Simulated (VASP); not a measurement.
# BaZn2O3 (P6/mmm) in VASP: a series of runs

One crystal, BaZn2O3, is run at these levels: PBE; tasks: single point.

Program: VASP 6.6.1. These are calculated values, not measurements. Logs are shortened: lines on timing, memory, paths and dates and some standing lists are left out, and cuts for length are marked.

## (1) The cell of the first run

The structure is hexagonal, space group P6/mmm (No. 191). The conventional cell has a = 5.789 Å, b = 5.789 Å, c = 3.195 Å, α = 90.00°, β = 90.00°, γ = 120.00°. Around Ba (site symmetry 6/mmm) lie 2 Ba at 3.19 Å and 12 O at 3.31 Å and 6 Zn at 3.34 Å. Zn (site symmetry -6m2) has 6 O at 2.31 Å as nearest neighbours. Around O (site symmetry mmm) lie 4 Zn at 2.31 Å.

The cell was built by a generator and needn't be a form met in nature.

## (2) Single point, PBE (species swapped into the YB2Ru3 type (P6/mmm, No. 191))

The input, INCAR:

```
SYSTEM = BaZn2O3
ALGO = Normal
EDIFF = 1E-6
ENCUT = 520
GGA = PE
ISIF = 2
ISMEAR = 0
LASPH = .True.
LCHARG = .False.
LREAL = .False.
LWAVE = .False.
NBANDS = 35
NELM = 60
PREC = Accurate
SIGMA = 0.1
```

The input, KPOINTS:

```
k-points
0
Gamma
  3 3 6
  0 0 0
```

The input, POSCAR:

```
BaZn2O3
1.0
    5.7890580600      0.0000000000      0.0000000000
   -2.8945290300      5.0134713400      0.0000000000
    0.0000000000      0.0000000000      3.1946554300
Ba Zn O
1 2 3
Direct
    0.0000000000      0.0000000000      0.0000000000
    0.3333333300      0.6666666700      0.0000000000
    0.6666666700      0.3333333300      0.0000000000
    0.5000000000      0.0000000000      0.5000000000
    0.0000000000      0.5000000000      0.5000000000
    0.5000000000      0.5000000000      0.5000000000
```

Potentials or basis: VASP PAW PBE potentials, release 64 (Ba_sv, Zn, O).

Launch:

```console
$ cat potpaw_PBE.64/Ba_sv/POTCAR potpaw_PBE.64/Zn/POTCAR potpaw_PBE.64/O/POTCAR > POTCAR
$ mpirun -np 1 vasp_std > vasp.out
```

OUTCAR:

```text
SYSTEM = BaZn2O3
   EDIFF = 1E-6
   ENCUT = 520
   GGA = PE
   ISIF = 2
   ISMEAR = 0
   LASPH = .True.
   LREAL = .False.
   NELM = 60
   PREC = Accurate

 ion  position               nearest neighbor table
   1  0.000  0.000  0.000-   5 3.31   6 3.31   5 3.31   6 3.31   5 3.31   5 3.31   6 3.31   6 3.31
                             4 3.31   4 3.31   4 3.31   4 3.31   2 3.34   3 3.34   2 3.34   3 3.34
   2  0.333  0.667  0.000-   4 2.31   4 2.31   5 2.31   5 2.31   6 2.31   6 2.31   1 3.34   1 3.34
                             1 3.34
   3  0.667  0.333  0.000-   4 2.31   4 2.31   5 2.31   5 2.31   6 2.31   6 2.31   1 3.34   1 3.34
                             1 3.34
   4  0.500  0.000  0.500-   2 2.31   3 2.31   2 2.31   3 2.31   1 3.31   1 3.31   1 3.31   1 3.31

   5  0.000  0.500  0.500-   2 2.31   3 2.31   2 2.31   3 2.31   1 3.31   1 3.31   1 3.31   1 3.31

   6  0.500  0.500  0.500-   2 2.31   3 2.31   2 2.31   3 2.31   1 3.31   1 3.31   1 3.31   1 3.31

  LATTYP: Found a hexagonal cell.
 ALAT       =     5.7890580600
 C/A-ratio  =     0.5518437364

  Lattice vectors:

 A1 = (   5.7890580600,   0.0000000000,   0.0000000000)
 A2 = (  -2.8945290300,   5.0134713400,   0.0000000000)
 A3 = (   0.0000000000,   0.0000000000,   3.1946554300)

Analysis of symmetry for initial positions (statically):
=====================================================================
 Subroutine PRICEL returns:
 Original cell was already a primitive cell.

 Routine SETGRP: Setting up the symmetry group for a
 hexagonal supercell.

 Subroutine GETGRP returns: Found 24 space group operations
 (whereof 24 operations were pure point group operations)
 out of a pool of 24 trial point group operations.

The static configuration has the point symmetry D_6h.

Analysis of symmetry for dynamics (positions and initial velocities):
=====================================================================
 Subroutine PRICEL returns:
 Original cell was already a primitive cell.

 Routine SETGRP: Setting up the symmetry group for a
 hexagonal supercell.

 Subroutine GETGRP returns: Found 24 space group operations
 (whereof 24 operations were pure point group operations)
 out of a pool of 24 trial point group operations.

The dynamic configuration has the point symmetry D_6h.

 Subroutine INISYM returns: Found 24 space group operations
 (whereof 24 operations are pure point group operations),
 and found     1 'primitive' translations

----------------------------------------------------------------------------------------

                                     Primitive cell

  volume of cell :      92.7194

  direct lattice vectors                    reciprocal lattice vectors
     5.789058060  0.000000000  0.000000000     0.172739674  0.099731297  0.000000000
    -2.894529030  5.013471340  0.000000000     0.000000000  0.199462594  0.000000000
     0.000000000  0.000000000  3.194655430     0.000000000  0.000000000  0.313022804

  length of vectors
     5.789058060  5.789058057  3.194655430     0.199462594  0.199462594  0.313022804

  position of ions in fractional coordinates (direct lattice)
     0.000000000  0.000000000  0.000000000
     0.333333330  0.666666670  0.000000000
     0.666666670  0.333333330  0.000000000
     0.500000000  0.000000000  0.500000000
     0.000000000  0.500000000  0.500000000
     0.500000000  0.500000000  0.500000000

  ion indices of the primitive-cell ions
   primitive index   ion index
                 1           1
                 2           2
                 3           3
                 4           4
                 5           5
                 6           6

----------------------------------------------------------------------------------------

 KPOINTS: k-points

Automatic generation of k-mesh.
 Grid dimensions read from file:
 generate k-points for:    3    3    6

 Generating k-lattice:

  Cartesian coordinates                     Fractional coordinates (reciprocal lattice)
     0.057579891  0.033243766  0.000000000     0.333333333  0.000000000  0.000000000
     0.000000000  0.066487531  0.000000000     0.000000000  0.333333333  0.000000000
     0.000000000  0.000000000  0.052170467     0.000000000  0.000000000  0.166666667

  Length of vectors
     0.066487531  0.066487531  0.052170467

  Shift w.r.t. Gamma in fractional coordinates (k-lattice)
     0.000000000  0.000000000  0.000000000

 Subroutine IBZKPT returns following result:
 ===========================================

 Found     12 irreducible k-points:

 Following reciprocal coordinates:
            Coordinates               Weight
  0.000000  0.000000  0.000000      1.000000
  0.333333  0.000000  0.000000      6.000000
  0.333333  0.333333  0.000000      2.000000
  0.000000  0.000000  0.166667      2.000000
  0.333333  0.000000  0.166667     12.000000
  0.333333  0.333333  0.166667      4.000000
  0.000000  0.000000  0.333333      2.000000
  0.333333  0.000000  0.333333     12.000000
  0.333333  0.333333  0.333333      4.000000
  0.000000  0.000000  0.500000      1.000000
  0.333333  0.000000  0.500000      6.000000
  0.333333  0.333333  0.500000      2.000000
   k-points           NKPTS =     12   k-points in BZ     NKDIM =     12   number of bands    NBANDS=     35
   number of dos      NEDOS =    301   number of ions     NIONS =      6
   total plane-waves  NPLWV =  55296
   dimension x,y,z NGX =    48 NGY =   48 NGZ =   24
   dimension x,y,z NGXF=    96 NGYF=   96 NGZF=   48
   ions per type =               1   2   3
   NGX,Y,Z   is equivalent  to a cutoff of  13.78, 13.78, 12.49 a.u.
   NGXF,Y,Z  is equivalent  to a cutoff of  27.57, 27.57, 24.98 a.u.
 SYSTEM =  BaZn2O3
   PREC   = accura    normal or accurate (medium, high low for compatibility)
   ISTART =      0    job   : 0-new  1-cont  2-samecut
   ICHARG =      2    charge: 1-file 2-atom 10-const
   ISPIN  =      1    spin polarized calculation?
   LNONCOLLINEAR =      F non collinear calculations
   LSORBIT =      F    spin-orbit coupling
   LASPH  =      T    aspherical Exc in radial PAW
   ENCUT  =  520.0 eV  38.22 Ry    6.18 a.u.  10.76 10.76  5.94*2*pi/ulx,y,z
   NELM   =     60;   NELMIN=  2; NELMDL= -5     # of ELM steps
   EDIFF  = 0.1E-05   stopping-criterion for ELM
   LREAL  =      F    real-space projection
   EDIFFG = 0.1E-04   stopping-criterion for IOM
   NSW    =      0    number of steps for IOM
   IBRION =     -1    ionic relax: 0-MD 1-quasi-New 2-CG
   NFREE  =      0    steps in history (QN), initial steepest desc. (CG)
   ISIF   =      2    stress and relaxation
   ISYM   =      2    0-nonsym 1-usesym 2-fastsym
   POTIM  = 0.5000    time-step for ionic-motion
   TEBEG  =    0.0;   TEEND  =   0.0 temperature during run
   PSTRESS=    0.0 pullay stress
   NELECT =      52.0000    total number of electrons
   NUPDOWN=      -1.0000    fix difference up-down
   EMIN   =  10.00;   EMAX   =-10.00  energy-range for DOS
   EFERMI =   0.00;   METHOD = LEGACY
   ISMEAR =     0;   SIGMA  =   0.10  broadening in eV -4-tet -1-fermi 0-gaus
   EFERMI_NEDOS =   21; number of points for ismear=-14 and -15
   IALGO  =     38    algorithm
   IMIX   =      4    mixing-type and parameters
     AMIX     =   0.40;   BMIX     =  1.00
     AMIX_MAG =   1.60;   BMIX_MAG =  1.00
  volume/ion in A,a.u.               =      15.45       104.28
  Fermi-wavevector in a.u.,A,eV,Ry     =   1.350058  2.551240 24.798752  1.822657
  Thomas-Fermi vector in A             =   2.477594
   LORBIT       =      0    0 simple, 1 ext, 2 COOP (PROOUT), +10 PAW based schemes
   GGA     = PE    functional components
   LHFCALC =     F    Hartree Fock is set to
   AEXX    =    0.0000 exact exchange contribution
   IVDW    =     0    specifies the selected vdW correction
   LEPSILON=     F    determine dielectric tensor
   LRPA    =     F    only Hartree local field effects (RPA)
 non-spin polarized calculation
 Gauss-broadening in eV      SIGMA  =   0.10
  energy-cutoff  :      520.00
  volume of cell :       92.72
 maximum number of plane-waves:      2514
 NGX is ok and might be reduce to    48
   NGX = 21   NGY = 21   NGZ = 11

 number of electron      52.0000031 magnetization

 Free energy of the ion-electron system (eV)
  ---------------------------------------------------
  ext. energy  EPLUGINS =         0.00000000
  ---------------------------------------------------
  free energy    TOTEN  =       -25.72797535 eV

  energy without entropy =      -25.72367651  energy(sigma->0) =      -25.72582593

 E-fermi :   2.2719     XC(G=0): -10.4419

 val. band max:        2.2095815798   @ k =   0.0000   0.0000   0.5000
 cond. band min:       2.7806392405   @ k =   0.3333   0.0000   0.0000
 fundamental gap:      0.5710576607
 Fermi energy:         2.2719442518

 k-point     1 :       0.0000    0.0000    0.0000
  band No.  band energies     occupation
      1     -26.4247      2.00000
      2     -14.7300      2.00000
      3     -13.9025      2.00000
      4     -13.9025      2.00000
      5     -11.4648      2.00000
      6     -11.4648      2.00000
[... 27 lines left out ...]
     34       9.4352      0.00000
     35      11.1836      0.00000

 k-point     2 :       0.3333    0.0000    0.0000
  band No.  band energies     occupation
      1     -26.4229      2.00000
      2     -14.6542      2.00000
      3     -14.1214      2.00000
      4     -13.9436      2.00000
      5     -11.3830      2.00000
      6     -11.2681      2.00000
[... 27 lines left out ...]
     34       9.2696      0.00000
     35       9.4273      0.00000

 k-point     3 :       0.3333    0.3333    0.0000
  band No.  band energies     occupation
      1     -26.4220      2.00000
      2     -14.4531      2.00000
      3     -14.4531      2.00000
      4     -13.8972      2.00000
      5     -11.2596      2.00000
      6     -11.2596      2.00000
[... 27 lines left out ...]
     34       9.4367      0.00000
     35      11.3802      0.00000

 k-point     4 :       0.0000    0.0000    0.1667
  band No.  band energies     occupation
      1     -26.3055      2.00000
      2     -14.6420      2.00000
      3     -13.8496      2.00000
      4     -13.8496      2.00000
      5     -11.3465      2.00000
      6     -11.3465      2.00000
[... 27 lines left out ...]
     34       9.7892      0.00000
     35      10.6911      0.00000

 k-point     5 :       0.3333    0.0000    0.1667
  band No.  band energies     occupation
      1     -26.3039      2.00000
      2     -14.5502      2.00000
      3     -14.0538      2.00000
      4     -13.8819      2.00000
      5     -11.2843      2.00000
      6     -11.2032      2.00000
[... 27 lines left out ...]
     34       8.4672      0.00000
     35       9.1689      0.00000

 k-point     6 :       0.3333    0.3333    0.1667
  band No.  band energies     occupation
      1     -26.3031      2.00000
      2     -14.3511      2.00000
      3     -14.3511      2.00000
      4     -13.8518      2.00000
      5     -11.1917      2.00000
      6     -11.1917      2.00000
[... 27 lines left out ...]
     34       7.3675      0.00000
     35      11.3843      0.00000

 k-point     7 :       0.0000    0.0000    0.3333
  band No.  band energies     occupation
      1     -26.0512      2.00000
      2     -14.4904      2.00000
      3     -13.7401      2.00000
      4     -13.7401      2.00000
      5     -12.3771      2.00000
      6     -11.0935      2.00000
[... 27 lines left out ...]
     34       9.6485      0.00000
     35       9.6485      0.00000

 k-point     8 :       0.3333    0.0000    0.3333
  band No.  band energies     occupation
      1     -26.0501      2.00000
      2     -14.3446      2.00000
      3     -13.9184      2.00000
      4     -13.7546      2.00000
      5     -12.4275      2.00000
      6     -11.0755      2.00000
[... 27 lines left out ...]
     34       9.6117      0.00000
     35       9.6406      0.00000

 k-point     9 :       0.3333    0.3333    0.3333
  band No.  band energies     occupation
      1     -26.0496      2.00000
      2     -14.1332      2.00000
      3     -14.1332      2.00000
      4     -13.7785      2.00000
      5     -12.4462      2.00000
      6     -11.0589      2.00000
[... 27 lines left out ...]
     34       9.8415      0.00000
     35      11.2789      0.00000

 k-point    10 :       0.0000    0.0000    0.5000
  band No.  band energies     occupation
      1     -25.9148      2.00000
      2     -14.4585      2.00000
      3     -13.6834      2.00000
      4     -13.6834      2.00000
      5     -12.9368      2.00000
      6     -10.9574      2.00000
[... 27 lines left out ...]
     34       9.0895      0.00000
     35       9.0895      0.00000

 k-point    11 :       0.3333    0.0000    0.5000
  band No.  band energies     occupation
      1     -25.9140      2.00000
      2     -14.2666      2.00000
      3     -13.8548      2.00000
      4     -13.6887      2.00000
      5     -13.0132      2.00000
      6     -11.0009      2.00000
[... 27 lines left out ...]
     34       9.7871      0.00000
     35      10.6701      0.00000

 k-point    12 :       0.3333    0.3333    0.5000
  band No.  band energies     occupation
      1     -25.9136      2.00000
      2     -14.0159      2.00000
      3     -14.0159      2.00000
      4     -13.7879      2.00000
      5     -13.0331      2.00000
      6     -10.9953      2.00000
[... 27 lines left out ...]
     34      11.2919      0.00000
     35      11.6720      0.00000

------------------------ aborting loop because EDIFF is reached ----------------------------------------

  FORCE on cell =-STRESS in cart. coord.  units (eV):
  Direction    XX          YY          ZZ          XY          YZ          ZX
  --------------------------------------------------------------------------------------
  -------------------------------------------------------------------------------------
  Total       -4.9504979     -4.9504978    -11.8538701      0.0000000     -0.0000000      0.0000000
  in kB      -85.5438898    -85.5438896   -204.8331685      0.0000000     -0.0000000      0.0000000
  external PRESSURE =    -125.3069826 kB  Pullay stress =       0.0000000 kB

 VOLUME and BASIS-vectors are now :
 -----------------------------------------------------------------------------
  energy-cutoff  :      520.00
  volume of cell :       92.72
      direct lattice vectors                 reciprocal lattice vectors
     5.789058060  0.000000000  0.000000000     0.172739674  0.099731297  0.000000000
    -2.894529030  5.013471340  0.000000000     0.000000000  0.199462594  0.000000000
     0.000000000  0.000000000  3.194655430     0.000000000  0.000000000  0.313022804

 POSITION                                       TOTAL-FORCE (eV/Angst)
 -----------------------------------------------------------------------------------
      0.00000      0.00000      0.00000         0.000000      0.000000      0.000000
     -0.00000      3.34231      0.00000        -0.000000     -0.000000      0.000000
      2.89453      1.67116      0.00000         0.000000      0.000000     -0.000000
      2.89453      0.00000      1.59733         0.000000      0.000000      0.000000
     -1.44726      2.50674      1.59733         0.000000      0.000000      0.000000
      1.44726      2.50674      1.59733        -0.000000      0.000000      0.000000
 -----------------------------------------------------------------------------------
    total drift:                               -0.000000      0.000000     -0.000000

  FREE ENERGIE OF THE ION-ELECTRON SYSTEM (eV)
  ---------------------------------------------------
  free  energy   TOTEN  =       -25.7279753455 eV

  energy  without entropy=      -25.7236765068  energy(sigma->0) =      -25.72582593
```

Run time: 29 s. Hardware: 1 thread of AMD EPYC 9R45 (Zen 5), shared host; peak memory 0.2 GiB.

What came out:

```yaml
Free_energy: -25.7280 eV
Pressure: -12.5 GPa
Band_gap_on_the_k_mesh: none (metal or under the smearing width)
```

Stress tensor (GPa, compression positive):
```
 -8.55   0.00   0.00
  0.00  -8.55   0.00
  0.00   0.00 -20.48
```

Caveat: the k mesh is coarse (spacing up to 0.42 Å⁻¹), so the values aren't converged.

## (3) Single point, PBE (species swapped into the YB2Ru3 type (P6/mmm, No. 191))

The input, INCAR:

```
PREC = Accurate ; ENCUT = 520
EDIFF = 1E-6 ; ISMEAR = 0
SIGMA = 0.1 ; LREAL = False
LASPH = True ; NELM = 100
ALGO = Fast ; ISIF = 2
LWAVE = False ; LCHARG = True
GGA = PE ; LELF = True
LVHAR = True ; NBANDS = 35
```

The input, KPOINTS:

```
Automatic mesh
0
Gamma
  12 12 12
```

The input, POSCAR:

```
BaZn2O3
1.0
    5.5462345322      0.0000000000      0.0000000000
   -2.7731172661      4.8031800002      0.0000000000
    0.0000000000      0.0000000000      2.9433556011
Ba Zn O
1 2 3
Direct
    0.0000000000      0.0000000000      0.0000000000
    0.3333333333      0.6666666667      0.0000000000
    0.6666666667      0.3333333333      0.0000000000
    0.5000000000      0.0000000000      0.5000000000
    0.0000000000      0.5000000000      0.5000000000
    0.5000000000      0.5000000000      0.5000000000
```

Potentials or basis: VASP PAW PBE potentials, release 64 (Ba_sv, Zn, O).

Launch:

```console
$ cat potpaw_PBE.64/Ba_sv/POTCAR potpaw_PBE.64/Zn/POTCAR potpaw_PBE.64/O/POTCAR > POTCAR
$ mpirun -np 1 vasp_std > vasp.out
```

Wall time 7 min (1 thread of Intel Xeon Platinum 8488C (Sapphire Rapids), shared host); peak memory 0.44 GiB.

The run converged. Its results:

- Free energy: -26.4176 eV
- Pressure: 1.6 GPa
- Band gap on the k mesh: none (metal or under the smearing width)

Stress tensor (GPa, compression positive):
```
1.28 0.00 0.00
0.00 1.28 0.00
0.00 0.00 2.34
```

Levels at points of the mesh, in eV from the Fermi level:
```csv
k point,band 23,band 24,band 25,band 26,band 27,band 28,band 29,band 30
"(0.00, 0.00, 0.00)",-0.72,-0.72,-0.55,-0.55,-0.10,1.47,2.30,2.30
"(0.50, 0.00, 0.00)",-1.68,-1.09,-0.99,-0.56,0.54,2.99,3.31,4.81
"(0.00, 0.00, 0.50)",-3.18,-0.82,-0.11,-0.11,2.51,3.29,3.29,5.32
"(0.50, 0.00, 0.50)",-2.21,-1.89,-1.49,-0.14,1.23,2.80,2.80,3.83
```

The run has no spin-orbit coupling, so splittings on Ba are missing.
